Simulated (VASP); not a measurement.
Consider the following.

```
SrO
1.0
    3.14061     0.00000     0.00000
    0.00000     3.14061     0.00000
    0.00000     0.00000     3.14061
Sr O
1 1
Direct
  0.00000   0.00000   0.00000
  0.50000   0.50000   0.50000
```

Calculation: PBE GGA, VASP's PBE PAW potentials (set 64) (plane waves; VASP 6.6.1). Settings: 520 eV cut-off, Gaussian smearing of 0.050 eV, potentials Sr_sv O.

Predict the band gap (along the path) with the smallest direct gap where there is one.

```json
{
 "band gap (along the path)": "2.75 eV",
 "smallest direct gap (along the path)": "2.84 eV"
}
```

The structure was generated: SrO was put into the CsCl type type (Pm-3m), which need not be its known phase. It was relaxed first, which changed the volume by -21 %.
